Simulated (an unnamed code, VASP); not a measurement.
## Two plane-wave programs on LaSc

INCAR

```
PREC = Accurate ; ENCUT = 600
EDIFF = 1E-6 ; ISMEAR = 0
SIGMA = 0.1 ; LREAL = False
LASPH = True ; NELM = 100
ALGO = Normal ; ISIF = 3
LWAVE = False ; LCHARG = False
GGA = PE ; IBRION = 2
NSW = 100 ; EDIFFG = -0.01
```

The input KPOINTS:

```
regular mesh
0
Gamma
  14 14 14
```

The input POSCAR:

```
LaSc
1.0
    3.9254947744      0.0000000000      0.0000000000
    0.0000000000      3.9254947744      0.0000000000
    0.0000000000      0.0000000000      3.9254947744
La Sc
1 1
Direct
    0.0000000000      0.0000000000      0.0000000000
    0.5000000000      0.5000000000      0.5000000000
```

Input for the unnamed code:

```yaml
crystal:
  lattice:
    - [3.9254947744, 0.0, 0.0]
    - [0.0, 3.9254947744, 0.0]
    - [0.0, 0.0, 3.9254947744]
  atoms:
    - { symbol: La, position: [0.0, 0.0, 0.0] }
    - { symbol: Sc, position: [0.5, 0.5, 0.5] }
basis:
  ecutwfc: 420
kpoints:
  mp_grid: { grid: [14, 14, 14] }
hamiltonian:
  xc: pbe
scf:
  occupations: { method: gaussian, width: 0.1 }
output:
  forces: true
  stress: true
  eigenvalues: true
relax:
  adjacent_minimum: "off"
  f_tol: 0.01
  max_steps: 80
  cell: { stress_tol: 0.05 }
```

Change from the starting cell: species swapped into the HfIr type (Pm-3m, No. 221).

Alike in both runs: task relaxation of cell and atoms; functional PBE; k mesh 14 × 14 × 14; occupations gaussian, width 0.1 eV; no spin polarisation.

```csv
,VASP,unnamed code
version,VASP 6.6.1,unnamed code
potentials or method,"VASP PAW PBE potentials, release 64 (La, Sc_sv)","scalar-relativistic, plane waves, PAW"
plane-wave cutoff (eV),600,420
valence electrons in the cell,22,22
```

|  | VASP | unnamed code | unnamed code less VASP |
| --- | --- | --- | --- |
| gap on the k mesh at the Fermi level, each at its own relaxed structure (eV) | none | none | - |
| relaxed volume (Å³/atom) | 30.85 | 30.77 | -0.076 |
| relaxed cell length with the largest relative difference (Å) | 3.951 | 3.948 | -0.0032 |
| energy change over the relaxation (meV/atom) | -1 | -1 | +0.3 |

A gap of «none» marks a metal or a gap that the smearing closes.

The runs have no spin-orbit coupling, so splittings on La are missing.

Run times:

- unnamed code: 25 s of wall time on 1 thread of an Intel Xeon Platinum 8375C (Ice Lake), started by `dft run input.yaml --threads 1 --pin off --max-ram 2048MiB --backend cpu --events-out ev --progress --plain --runs-dir out`.

Each time is that of a single run on a shared host, so it is rough. The unnamed code's time covers its whole relaxation, of 4 steps. The unnamed code was a development build. These times show the scale of the cost.
